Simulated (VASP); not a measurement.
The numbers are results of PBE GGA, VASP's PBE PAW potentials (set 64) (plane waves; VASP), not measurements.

Input for VASP

File POSCAR:
```
Eu
3.828080
 -0.5773502644   0.5773502644   0.5773502644
  0.5773502644  -0.5773502644   0.5773502644
  0.5773502644   0.5773502644  -0.5773502644
Eu
1
Cart
  0.0000000000   0.0000000000   0.0000000000
```

### INCAR
```
SYSTEM  =  Eu
PREC  =  Accurate; ENCUT  =  300; LREAL  =  F
LASPH  =  T
EDIFF  =  1E-6; NELM  =  100; ALGO  =  Normal
LMAXMIX  =  6
ISMEAR  =  0; SIGMA  =  0.2
GGA  =  PE
ISPIN  =  2
ISIF  =  2
LWAVE  =  F; LCHARG  =  F; LORBIT  =  11
```

**KPOINTS**
```
Automatic
0
G
11 11 11
0 0 0
```

POTCAR, in this order: Eu (PBE.64 set). Program: vasp_std. The INCAR's line for the spin-polarised start is left out here.

The run wrote:

**OSZICAR**
```
       N       E                     dE             d eps       ncg     rms          rms(c)
DAV:   1     0.952172483542E+02    0.95217E+02   -0.53445E+03  3768   0.163E+03
DAV:   2     0.241512564688E+01   -0.92802E+02   -0.84878E+02  4624   0.176E+02
DAV:   3    -0.789933777490E+01   -0.10314E+02   -0.10230E+02  4456   0.694E+01
DAV:   4    -0.905155073620E+01   -0.11522E+01   -0.11501E+01  6616   0.223E+01
DAV:   5    -0.908031971668E+01   -0.28769E-01   -0.28762E-01  5368   0.316E+00    0.296E+01
DAV:   6    -0.124658598021E+02   -0.33855E+01   -0.31160E+00  4520   0.127E+01    0.193E+01
DAV:   7    -0.114722808204E+02    0.99358E+00   -0.11529E+00  5720   0.118E+01    0.118E+01
DAV:   8    -0.114204299244E+02    0.51851E-01   -0.70853E-01  5040   0.108E+01    0.500E+00
DAV:   9    -0.114030214552E+02    0.17408E-01   -0.16649E-01  5400   0.515E+00    0.194E+00
DAV:  10    -0.113884855365E+02    0.14536E-01   -0.22485E-02  5680   0.935E-01    0.860E-01
DAV:  11    -0.113890275981E+02   -0.54206E-03   -0.28763E-03  6080   0.445E-01    0.640E-01
DAV:  12    -0.113889022606E+02    0.12534E-03   -0.91033E-04  5336   0.299E-01    0.336E-01
DAV:  13    -0.113888868373E+02    0.15423E-04   -0.38770E-04  5648   0.121E-01    0.669E-02
DAV:  14    -0.113888952129E+02   -0.83756E-05   -0.57806E-05  6304   0.686E-02    0.259E-02
DAV:  15    -0.113888948005E+02    0.41234E-06   -0.78613E-06  5576   0.193E-02
   1 F= -.11388895E+02 E0= -.11370439E+02  d E =-.369124E-01  mag=     7.2940
```

**OUTCAR**
```
------------------------ aborting loop because EDIFF is reached ----------------------------------------
  FORCE on cell =-STRESS in cart. coord.  units (eV):
  Direction    XX          YY          ZZ          XY          YZ          ZX
  --------------------------------------------------------------------------------------
  Total       -0.6437231     -0.6437231     -0.6437231      0.0000000      0.0000000      0.0000000
  in kB      -23.8829819    -23.8829819    -23.8829819      0.0000000      0.0000000      0.0000000
  external PRESSURE =     -23.8829819 kB  Pullay stress =       0.0000000 kB
  volume of cell :       43.18
      direct lattice vectors                 reciprocal lattice vectors
    -2.210143000  2.210143000  2.210143000     0.000000000  0.226229705  0.226229705
     2.210143000 -2.210143000  2.210143000     0.226229705  0.000000000  0.226229705
     2.210143000  2.210143000 -2.210143000     0.226229705  0.226229705  0.000000000
 POSITION                                       TOTAL-FORCE (eV/Angst)
 -----------------------------------------------------------------------------------
      0.00000      0.00000      0.00000         0.000000      0.000000     -0.000000
 -----------------------------------------------------------------------------------
    total drift:                                0.000000      0.000000     -0.000000
  FREE ENERGIE OF THE ION-ELECTRON SYSTEM (eV)
  ---------------------------------------------------
  free  energy   TOTEN  =       -11.3888948005 eV

  energy  without entropy=      -11.3519823674  energy(sigma->0) =      -11.37043858

 total charge

# of ion       s       p       d       f       tot
--------------------------------------------------
    1        2.083   5.689   0.291   6.638  14.701

 magnetization (x)

# of ion       s       p       d       f       tot
--------------------------------------------------
    1       -0.004  -0.085   0.131   6.635   6.677
```
(Selected blocks of OUTCAR.)

At this cut-off the stress carries a Pulay error, which pulls relaxed volumes low. The run has a spin-polarised start, and its one-atom cell allows only ferromagnetic order, whereas real europium orders in a spin spiral at low temperature.

The structure comes from a computed database's Eu entry; how it stands against other phases isn't given here. The cell was not relaxed at this level.
